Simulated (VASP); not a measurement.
These are PBEsol GGA, VASP's PBE PAW potentials (set 64) (plane waves; VASP) values and carry that method's errors.

Input for VASP

**INCAR**
```
SYSTEM = Cs
PREC = Accurate
ENCUT = 500
EDIFF = 1E-6
NELM = 100
ALGO = Normal
LREAL = .FALSE.
LASPH = .TRUE.
ISMEAR = 1
SIGMA = 0.1
GGA = PS
LMAXMIX = 4
LWAVE = .FALSE.
LCHARG = .FALSE.
IBRION = 2
ISIF = 3
NSW = 40
EDIFFG = -0.02
PSTRESS = 50
```

File KPOINTS:
```
Automatic mesh
0
G
  11 11 11
```

File POSCAR:
```
Cs
1
   -2.2525702015     2.2525702015     2.2525702015
    2.2525702015    -2.2525702015     2.2525702015
    2.2525702015     2.2525702015    -2.2525702015
Cs
1
Direct
  0.0000000000   0.0000000000   1.0000000000
```

POTCAR, in this order: Cs_sv (PBE.64 set). Program: vasp_std.

Energy and stress use the plane-wave basis of the starting cell. Unless said otherwise, spin-orbit coupling is left out, though it shifts the bands of the heavy elements here.

Q: What does the run give for the energy per atom (σ→0), volume per atom, band gap (on the k-mesh)?

A: 
```
Quantity                                                     Value
------------------------  ----------------------------------------
energy per atom (σ→0)                                -268 meV/atom
band gap (on the k-mesh)  none (metal, semimetal or under 0.01 eV)
volume per atom                                      44.16 Å³/atom
```

### OSZICAR
```
...
       N       E                     dE             d eps       ncg     rms          rms(c)
DAV:   1    -0.288179938468E+00    0.51904E-02   -0.42644E-01   896   0.431E+00    0.583E-01
DAV:   2    -0.272444811108E+00    0.15735E-01   -0.23455E-02   896   0.952E-01    0.260E-01
DAV:   3    -0.268243471028E+00    0.42013E-02   -0.16265E-02   944   0.780E-01    0.513E-02
DAV:   4    -0.268228183394E+00    0.15288E-04   -0.64462E-05  1008   0.802E-02    0.289E-02
DAV:   5    -0.268230251916E+00   -0.20685E-05   -0.14011E-05  1016   0.271E-02    0.673E-03
DAV:   6    -0.268230053494E+00    0.19842E-06   -0.19253E-07   584   0.419E-03
   3 F= 0.11097562E+01 E0= 0.11097030E+01  d E =-.206182E-02
```

The solid is elemental Cs in the bcc structure. This run relaxes it under an external pressure of 5 GPa, where real caesium has already left bcc for other phases, so the cell is hypothetical. F and E0 in the last line of OSZICAR include the pV term; the energy per atom in the table doesn't. Symmetry was kept, so distortions that lower it aren't found.
